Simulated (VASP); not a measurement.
# MgGeAs2 (P1) in VASP: notebook

The runs below take MgGeAs2 through single point, with r2SCAN.

Program: VASP 6.6.1. These are calculated values, not measurements. Logs are shortened: lines on timing, memory, paths and dates and some standing lists are left out, and cuts for length are marked.

### 1 The cell of the first run

The typed cell holds 16 atoms: a = 8.054 Å, b = 8.054 Å, c = 6.078 Å, α = 90.00°, β = 90.00°, γ = 90.00°.

### 2 Single point, r2SCAN

Contents of POSCAR:

```
MgGeAs2
1.0
    8.0541623871      0.0000000000      0.0000000000
    0.0000000000      8.0541623871      0.0000000000
    0.0000000000      0.0000000000      6.0778999237
Mg As Ge
4 8 4
Direct
   -0.0137107988      0.0100312107     -0.0092359204
    0.0083078782      0.5055572267     -0.0310788270
    0.5159929488      0.0083824980     -0.0066889881
    0.4969031921      0.5027998947      0.0267169585
   -0.0105292141      0.2478805249      0.2566165978
    0.2446022200      0.0132337784      0.7331532365
   -0.0125468044      0.7592240765      0.2537489954
    0.2504228128      0.4952680128      0.7446275945
    0.4989035243      0.2430350800      0.2529424669
    0.7516767988     -0.0032097689      0.7292584701
    0.5167951427      0.7598874602      0.2595924612
    0.7534007521      0.4791719877      0.7627725132
    0.2475219525      0.2536656081      0.5029191067
    0.2388238413      0.7572524251      0.5022461769
    0.7568823059      0.2397352955      0.5042425901
    0.7617684751      0.7460705051      0.5048984087
```

Contents of INCAR.step1:

```
SYSTEM = MgGeAs2
  PREC = Accurate
  ENCUT = 520
  ISMEAR = -1
  SIGMA = 0.112
  LREAL = Auto
  LASPH = .TRUE.
  NELM = 60
  NBANDS = 66
  GGA = PE
  ALGO = Normal
  EDIFF = 1E-4
  LWAVE = .TRUE.
  LCHARG = .FALSE.
```

Contents of INCAR.step2:

```
SYSTEM = MgGeAs2
  PREC = Accurate
  ENCUT = 520
  EDIFF = 1E-7
  ISMEAR = -1
  SIGMA = 0.112
  LREAL = Auto
  LASPH = .TRUE.
  NELM = 60
  ALGO = Normal
  ISIF = 2
  LWAVE = .FALSE.
  LCHARG = .FALSE.
  METAGGA = R2SCAN
  LMIXTAU = .TRUE.
  NBANDS = 66
  ISTART = 1
```

Contents of KPOINTS:

```
Automatic mesh
0
G
  2 2 2
  0 0 0
```

Potentials or basis: VASP PAW PBE potentials, release 64 (Mg, As, Ge_d).

On the command line:

```bash
$ cat potpaw_PBE.64/Mg/POTCAR potpaw_PBE.64/As/POTCAR potpaw_PBE.64/Ge_d/POTCAR > POTCAR
$ cp INCAR.step1 INCAR
$ mpirun -np 1 vasp_std > vasp.out
$ cp INCAR.step2 INCAR
$ mpirun -np 1 vasp_std > vasp.out
```

OUTCAR:

```text
SYSTEM = MgGeAs2
   PREC = Accurate
   ENCUT = 520
   EDIFF = 1E-7
   ISMEAR = -1
   LREAL = Auto
   LASPH = .TRUE.
   NELM = 60
   ISIF = 2
   METAGGA = R2SCAN
   ISTART = 1

 ion  position               nearest neighbor table
   1  0.986  0.010  0.991-  10 2.47   5 2.51   7 2.58   6 2.60
   2  0.008  0.506  0.969-   8 2.38  12 2.41   7 2.68   5 2.72
   3  0.516  0.008  0.993-   9 2.47  10 2.49  11 2.57   6 2.70
   4  0.497  0.503  0.027-   9 2.50  11 2.51  12 2.62   8 2.62
   5  0.989  0.248  0.257-  15 2.40   1 2.51  13 2.56   2 2.72
   6  0.245  0.013  0.733-  13 2.39  14 2.49   1 2.60   3 2.70
[... 8 lines left out ...]
  15  0.757  0.240  0.504-  10 2.39   5 2.40  12 2.49   9 2.58
  16  0.762  0.746  0.505-   7 2.38  10 2.44  11 2.48  12 2.66

  LATTYP: Found a simple tetragonal cell.
 ALAT       =     8.0541623871
 C/A-ratio  =     0.7546284308

  Lattice vectors:

 A1 = (   8.0541623871,   0.0000000000,   0.0000000000)
 A2 = (   0.0000000000,   8.0541623871,   0.0000000000)
 A3 = (   0.0000000000,   0.0000000000,   6.0778999237)

Analysis of symmetry for initial positions (statically):
=====================================================================
 Subroutine PRICEL returns:
 Original cell was already a primitive cell.

 Routine SETGRP: Setting up the symmetry group for a
 simple tetragonal supercell.

 Subroutine GETGRP returns: Found  1 space group operations
 (whereof  1 operations were pure point group operations)
 out of a pool of 16 trial point group operations.

The static configuration has the point symmetry C_1 .

Analysis of symmetry for dynamics (positions and initial velocities):
=====================================================================
 Subroutine PRICEL returns:
 Original cell was already a primitive cell.

 Routine SETGRP: Setting up the symmetry group for a
 simple tetragonal supercell.

 Subroutine GETGRP returns: Found  1 space group operations
 (whereof  1 operations were pure point group operations)
 out of a pool of 16 trial point group operations.

The dynamic configuration has the point symmetry C_1 .

 Subroutine INISYM returns: Found  1 space group operations
 (whereof  1 operations are pure point group operations),
 and found     1 'primitive' translations

----------------------------------------------------------------------------------------

                                     Primitive cell

  volume of cell :     394.2705

  direct lattice vectors                    reciprocal lattice vectors
     8.054162387  0.000000000  0.000000000     0.124159404  0.000000000  0.000000000
     0.000000000  8.054162387  0.000000000     0.000000000  0.124159404  0.000000000
     0.000000000  0.000000000  6.077899924     0.000000000  0.000000000  0.164530514

  length of vectors
     8.054162387  8.054162387  6.077899924     0.124159404  0.124159404  0.164530514

  position of ions in fractional coordinates (direct lattice)
     0.986289201  0.010031211  0.990764080
     0.008307878  0.505557227  0.968921173
     0.515992949  0.008382498  0.993311012
     0.496903192  0.502799895  0.026716959
     0.989470786  0.247880525  0.256616598
     0.244602220  0.013233778  0.733153237
[... 8 lines left out ...]
     0.756882306  0.239735295  0.504242590
     0.761768475  0.746070505  0.504898409

  ion indices of the primitive-cell ions
   primitive index   ion index
                 1           1
                 2           2
                 3           3
                 4           4
                 5           5
                 6           6
[... 8 lines left out ...]
                15          15
                16          16

----------------------------------------------------------------------------------------

 KPOINTS: Automatic mesh

Automatic generation of k-mesh.
 Grid dimensions read from file:
 generate k-points for:    2    2    2

 Generating k-lattice:

  Cartesian coordinates                     Fractional coordinates (reciprocal lattice)
[... 45 lines left out ...]
 non-spin polarized calculation
  energy-cutoff  :      520.00
  volume of cell :      394.27
 maximum number of plane-waves:     10672
 NGX is ok and might be reduce to    60
   NGX = 29   NGY = 29   NGZ = 23

 number of electron     104.0000030 magnetization

 Free energy of the ion-electron system (eV)
  ---------------------------------------------------
  ext. energy  EPLUGINS =         0.00000000
  ---------------------------------------------------
  free energy    TOTEN  =      -193.31206502 eV

  energy without entropy =     -193.12768478  energy(sigma->0) =     -193.21987490

 E-fermi :   2.9506     XC(G=0):  -9.3928

 val. band max:        2.9061799787   @ k =   0.0000   0.0000   0.0000
 cond. band min:       2.9636377375   @ k =   0.0000   0.0000   0.5000
 fundamental gap:      0.0574577588
 Fermi energy:         2.9505540997

 k-point     1 :       0.0000    0.0000    0.0000
  band No.  band energies     occupation
      1     -22.7134      2.00000
      2     -22.7065      2.00000
      3     -22.7021      2.00000
      4     -22.6996      2.00000
      5     -22.6945      2.00000
      6     -22.6845      2.00000
[... 56 lines left out ...]
     63       6.8458      0.00000
     64       7.1749      0.00000

 k-point     2 :       0.5000    0.0000    0.0000
  band No.  band energies     occupation
      1     -22.7134      2.00000
      2     -22.7064      2.00000
      3     -22.7020      2.00000
      4     -22.6995      2.00000
      5     -22.6942      2.00000
      6     -22.6844      2.00000
[... 56 lines left out ...]
     63       6.7470      0.00000
     64       6.9515      0.00000

 k-point     3 :       0.0000    0.5000    0.0000
  band No.  band energies     occupation
      1     -22.7133      2.00000
      2     -22.7064      2.00000
      3     -22.7018      2.00000
      4     -22.6996      2.00000
      5     -22.6943      2.00000
      6     -22.6844      2.00000
[... 324 lines left out ...]
     63       6.9159      0.00000
     64       7.0643      0.00000

 k-point     8 :       0.5000    0.5000    0.5000
  band No.  band energies     occupation
      1     -22.7134      2.00000
      2     -22.7064      2.00000
      3     -22.7017      2.00000
      4     -22.6995      2.00000
      5     -22.6940      2.00000
      6     -22.6843      2.00000
[... 56 lines left out ...]
     63       7.4659      0.00000
     64       7.5393      0.00000
 [bands above 64 left out]

------------------------ aborting loop because EDIFF is reached ----------------------------------------

  FORCE on cell =-STRESS in cart. coord.  units (eV):
  Direction    XX          YY          ZZ          XY          YZ          ZX
  --------------------------------------------------------------------------------------
  -------------------------------------------------------------------------------------
  Total        4.4504728      3.3603331      0.4668410      0.2345047      1.3204124     -1.7477982
  in kB       18.0851630     13.6552171      1.8970783      0.9529449      5.3656938     -7.1024398
  external PRESSURE =      11.2124861 kB  Pullay stress =       0.0000000 kB

 VOLUME and BASIS-vectors are now :
 -----------------------------------------------------------------------------
  energy-cutoff  :      520.00
  volume of cell :      394.27
      direct lattice vectors                 reciprocal lattice vectors
     8.054162387  0.000000000  0.000000000     0.124159404  0.000000000  0.000000000
     0.000000000  8.054162387  0.000000000     0.000000000  0.124159404  0.000000000
     0.000000000  0.000000000  6.077899924     0.000000000  0.000000000  0.164530514

 POSITION                                       TOTAL-FORCE (eV/Angst)
 -----------------------------------------------------------------------------------
      7.94373      0.08079      6.02176         0.610579     -0.172938      0.073516
      0.06691      4.07184      5.88901        -0.396492     -0.048229      1.690322
      4.15589      0.06751      6.03724        -0.774334     -0.487177     -0.259184
      4.00214      4.04963      0.16238         0.098653      0.036442     -0.532600
      7.96936      1.99647      1.55969         0.787314      0.835248      0.290039
      1.97007      0.10659      4.45603         0.279884     -0.615478      0.625819
[... 8 lines left out ...]
      6.09605      1.93087      3.06474        -0.729519      0.661183     -0.424969
      6.13541      6.00897      3.06872        -0.843037     -0.689952      0.360462
 -----------------------------------------------------------------------------------
    total drift:                                0.019482     -0.014663     -0.045102

  FREE ENERGIE OF THE ION-ELECTRON SYSTEM (eV)
  ---------------------------------------------------
  free  energy   TOTEN  =      -193.3120650188 eV

  energy  without entropy=     -193.1276847795  energy(sigma->0) =     -193.21987490
```

It took 12 min on 1 thread of Intel Xeon Platinum 8259CL at 2.50GHz (Skylake/Cascade Lake), shared host; peak memory 0.53 GiB.

What came out:

```
Free energy            : -193.3121 eV
Pressure               : 1.1 GPa
Largest force          : 1.737 eV/Å
Band gap on the k mesh : zero (bands 52 and 53 overlap by 0.06 eV)
```

Forces in eV/Å, atoms in the order of the input:
```
Mg   0.611 -0.173  0.074
Mg  -0.396 -0.048  1.690
Mg  -0.774 -0.487 -0.259
Mg   0.099  0.036 -0.533
As   0.787  0.835  0.290
As   0.280 -0.615  0.626
As   0.893 -0.514 -0.049
As   1.153  0.598 -1.008
As   0.012  0.459  1.318
As  -0.080 -0.410 -0.217
As  -0.700 -0.041  0.749
As  -0.923  0.517 -1.245
Ge  -0.091 -0.041 -0.955
Ge   0.702 -0.086 -0.417
Ge  -0.730  0.661 -0.425
Ge  -0.843 -0.690  0.360
```

Stress tensor (GPa, compression positive):
```
 1.81  0.10 -0.71
 0.10  1.37  0.54
-0.71  0.54  0.19
```

Caveat: the k points lie up to 0.52 Å⁻¹ apart; semilocal functionals underestimate gaps, and a narrow one can read as zero; the PAW data sets were made with another functional, which shifts forces and pressure a little.

### 3 Single point, r2SCAN

Contents of POSCAR:

```
MgGeAs2
1.0
    8.0541623871      0.0000000000      0.0000000000
    0.0000000000      8.0541623871      0.0000000000
    0.0000000000      0.0000000000      6.0778999237
Mg As Ge
4 8 4
Direct
   -0.0168199986      0.0175154154     -0.0170853422
    0.0104475172      0.5105632097     -0.0230671781
    0.5181219101      0.0084181317     -0.0202334691
    0.4954323998      0.5065316297      0.0420173091
   -0.0167843648      0.2509681209      0.2512706723
    0.2406585448      0.0234919525      0.7351318804
   -0.0203800212      0.7658914364      0.2427098206
    0.2576020820      0.4940661497      0.7456498226
    0.4977998713      0.2384641515      0.2519679526
    0.7530163546     -0.0092937039      0.7203581920
    0.5303380780      0.7700372431      0.2610785008
    0.7514932912      0.4600117085      0.7810877210
    0.2442575535      0.2573428372      0.4979909242
    0.2314500143      0.7644616167      0.5011481002
    0.7593939265      0.2329998962      0.5051187151
    0.7689486134      0.7373603504      0.5129735664
```

Contents of INCAR.step1:

```
PREC = Accurate ; ENCUT = 520
ISMEAR = -1 ; SIGMA = 0.112
LREAL = Auto ; LASPH = T
NELM = 80 ; NBANDS = 66
GGA = PE ; ALGO = Normal
EDIFF = 1E-4 ; LWAVE = T
LCHARG = F
```

Contents of INCAR.step2:

```
PREC = Accurate ; ENCUT = 520
EDIFF = 1E-7 ; ISMEAR = -1
SIGMA = 0.112 ; LREAL = Auto
LASPH = T ; NELM = 80
ALGO = Normal ; ISIF = 2
LWAVE = F ; LCHARG = F
METAGGA = R2SCAN ; LMIXTAU = T
NBANDS = 66 ; ISTART = 1
```

Contents of KPOINTS:

```
regular mesh
0
Gamma
  2 2 2
```

Potentials or basis: VASP PAW PBE potentials, release 64 (Mg, As, Ge_d).

On the command line:

```bash
$ cat potpaw_PBE.64/Mg/POTCAR potpaw_PBE.64/As/POTCAR potpaw_PBE.64/Ge_d/POTCAR > POTCAR
$ cp INCAR.step1 INCAR
$ mpirun -np 1 vasp_std > vasp.out
$ cp INCAR.step2 INCAR
$ mpirun -np 1 vasp_std > vasp.out
```

Run time: 14 min. Hardware: 1 thread of Intel Xeon Platinum 8259CL at 2.50GHz (Skylake/Cascade Lake), shared host; peak memory 0.53 GiB.

Results (log left out):

- Free energy: -192.7206 eV
- Pressure: 1.2 GPa
- Largest force: 1.701 eV/Å
- Band gap on the k mesh: zero (bands 52 and 53 overlap by 0.07 eV)

Forces on the atoms (eV/Å):
```
Mg   0.532 -0.168  0.174
Mg  -0.101 -0.093  1.148
Mg  -0.828 -0.326 -0.119
Mg   0.092  0.039 -0.494
As   1.052  0.950  0.470
As   0.384 -0.893  0.461
As   1.113 -0.537  0.330
As   0.548  0.879 -0.932
As   0.015  0.530  1.277
As  -0.035 -0.526  0.079
As  -1.017 -0.310  0.791
As  -0.635  0.631 -1.447
Ge  -0.070 -0.039 -0.942
Ge   0.971 -0.159 -0.411
Ge  -1.024  0.845 -0.517
Ge  -0.998 -0.822  0.133
```

Stress tensor (GPa, compression positive):
```
 1.62  0.22 -0.85
 0.22  1.78  0.58
-0.85  0.58  0.22
```

Levels at points of the mesh, in eV from the Fermi level:
```csv
k point,band 48,band 49,band 50,band 51,band 52,band 53,band 54,band 55,band 56,band 57
"(0.00, 0.00, 0.00)",-0.72,-0.42,-0.30,-0.17,-0.10,-0.01,0.28,1.15,1.28,1.50
"(0.50, 0.00, 0.00)",-1.58,-1.44,-1.25,-0.13,-0.09,0.75,0.86,1.50,1.63,2.53
"(0.00, 0.50, 0.00)",-1.53,-1.49,-1.24,-0.14,-0.12,0.80,1.01,1.29,1.91,2.45
"(0.50, 0.50, 0.00)",-1.75,-1.35,-1.26,-1.20,-1.12,1.30,1.60,1.92,2.01,2.58
"(0.00, 0.00, 0.50)",-1.06,-0.77,-0.75,-0.34,-0.18,-0.16,0.03,1.28,1.44,2.47
"(0.50, 0.00, 0.50)",-1.66,-1.48,-1.25,-0.59,-0.35,0.84,0.96,1.82,1.92,2.65
"(0.00, 0.50, 0.50)",-1.48,-1.34,-1.16,-0.65,-0.46,0.88,1.12,1.65,1.84,2.80
"(0.50, 0.50, 0.50)",-1.21,-1.15,-1.05,-0.93,-0.87,1.69,1.84,2.04,2.14,2.65
```

Caveat: the k points lie up to 0.52 Å⁻¹ apart; semilocal functionals underestimate gaps, and a narrow one can read as zero; the PAW data sets were made with another functional, which shifts forces and pressure a little.

### 4 Single point, r2SCAN

Contents of POSCAR:

```
MgGeAs2
1.0
    8.0541623871      0.0000000000      0.0000000000
    0.0000000000      8.0541623871      0.0000000000
    0.0000000000      0.0000000000      6.0778999237
Mg As Ge
4 8 4
Direct
   -0.0103962394      0.0213999907     -0.0199624873
    0.0101798295      0.5131263565      0.0120990804
    0.5053043140      0.0022815532     -0.0356981857
    0.4957071646      0.5107222579      0.0440556777
   -0.0163178980      0.2594457250      0.2504282761
    0.2393368680      0.0277214426      0.7401239008
   -0.0209710199      0.7689147179      0.2357602162
    0.2676342860      0.4982750294      0.7385912990
    0.4968807193      0.2373627335      0.2613338521
    0.7540116164     -0.0179083799      0.7125808346
    0.5366312215      0.7775529843      0.2690422713
    0.7459408826      0.4462353535      0.7861708913
    0.2408518610      0.2604383795      0.4859645662
    0.2307322488      0.7701198091      0.4967648428
    0.7554492581      0.2317730771      0.5017333352
    0.7694545630      0.7242393088      0.5215289886
```

Contents of INCAR.step1:

```
SYSTEM = MgGeAs2
PREC = Accurate
ENCUT = 520
ISMEAR = -1
SIGMA = 0.112
LREAL = Auto
LASPH = .TRUE.
NELM = 100
NBANDS = 66
GGA = PE
ALGO = Normal
EDIFF = 1E-4
LWAVE = .TRUE.
LCHARG = .FALSE.
```

Contents of INCAR.step2:

```
SYSTEM = MgGeAs2
PREC = Accurate
ENCUT = 520
EDIFF = 1E-6
ISMEAR = -1
SIGMA = 0.112
LREAL = Auto
LASPH = .TRUE.
NELM = 100
ALGO = Normal
ISIF = 2
LWAVE = .FALSE.
LCHARG = .FALSE.
METAGGA = R2SCAN
LMIXTAU = .TRUE.
NBANDS = 66
ISTART = 1
```

Contents of KPOINTS:

```
Automatic mesh
0
G
  2 2 2
  0 0 0
```

On the command line:

```bash
$ cat potpaw_PBE.64/Mg/POTCAR potpaw_PBE.64/As/POTCAR potpaw_PBE.64/Ge_d/POTCAR > POTCAR
$ cp INCAR.step1 INCAR
$ mpirun -np 1 vasp_std > vasp.out
$ cp INCAR.step2 INCAR
$ mpirun -np 1 vasp_std > vasp.out
```

It took 13 min on 1 thread of Intel Xeon Platinum 8259CL at 2.50GHz (Skylake/Cascade Lake), shared host; peak memory 0.52 GiB.

Results (log left out):

| Property | Result |
| --- | --- |
| Free energy | -192.8232 eV |
| Pressure | 0.6 GPa |
| Largest force | 1.412 eV/Å |
| Band gap on the k mesh | zero (bands 52 and 53 overlap by 0.15 eV) |

Forces on the atoms (eV/Å):
```
Mg  -0.218 -0.034  0.249
Mg   0.246 -0.284 -0.644
Mg  -0.018  0.051  0.251
Mg   0.026 -0.011 -0.160
As   0.693  0.188  0.587
As   0.253 -0.634 -0.472
As   0.736 -0.092  1.094
As  -0.637  0.862 -0.525
As   0.045  0.293  0.172
As   0.048 -0.052  0.695
As  -1.241 -0.502  0.451
As   0.293  0.892 -1.007
Ge   0.075 -0.085  0.051
Ge   1.022 -0.289 -0.174
Ge  -0.765  0.289 -0.292
Ge  -0.559 -0.594 -0.275
```

Stress tensor (GPa, compression positive):
```
 0.56 -0.05 -0.37
-0.05  1.41  0.63
-0.37  0.63 -0.14
```

Levels at points of the mesh, in eV from the Fermi level:
```
           k point  band 49  band 50  band 51  band 52  band 53  band 54  band 55  band 56
(0.00, 0.00, 0.00)    -0.47    -0.45    -0.21    -0.13     0.03     0.26     1.07     1.35
(0.50, 0.00, 0.00)    -1.34    -1.22    -0.35    -0.05     0.64     0.93     1.42     1.72
(0.00, 0.50, 0.00)    -1.37    -1.29    -0.22     0.00     0.72     0.89     1.16     1.82
(0.50, 0.50, 0.00)    -1.42    -1.18    -1.14    -1.11     1.13     1.62     1.85     2.10
(0.00, 0.00, 0.50)    -0.85    -0.71    -0.34    -0.25    -0.15     0.05     1.27     1.34
(0.50, 0.00, 0.50)    -1.45    -1.19    -0.68    -0.34     0.84     0.89     1.76     1.91
(0.00, 0.50, 0.50)    -1.30    -1.18    -0.61    -0.37     0.83     1.01     1.57     1.84
(0.50, 0.50, 0.50)    -1.10    -1.00    -0.94    -0.85     1.55     1.83     2.02     2.15
```

Caveat: the k points lie up to 0.52 Å⁻¹ apart; semilocal functionals underestimate gaps, and a narrow one can read as zero; the PAW data sets were made with another functional, which shifts forces and pressure a little.

### 5 Summary

| cell | gap on the mesh (eV) | pressure (GPa) | largest force (eV/Å) |
| --- | --- | --- | --- |
| as given, atomic positions A | none | 1.1 | 1.74 |
| as given, atomic positions B | none | 1.2 | 1.70 |
| as given, atomic positions C | none | 0.6 | 1.41 |

Alike in all rows: task single point; level r2SCAN; potentials or basis VASP PAW PBE potentials, release 64 (Mg, As, Ge_d); no spin polarisation; k mesh 2 × 2 × 2; cutoff (eV) 520; smearing fermi-dirac 0.112 eV.

Caveats: all runs use coarse meshes; semilocal functionals underestimate gaps, and a narrow one can read as zero; the PAW data sets were made with another functional, which shifts forces and pressure a little.

Total energies depend on the potentials used, so only differences within one code and one set of settings carry meaning.

The gap in the log of VASP goes by the Fermi energy; the results here count the filled bands.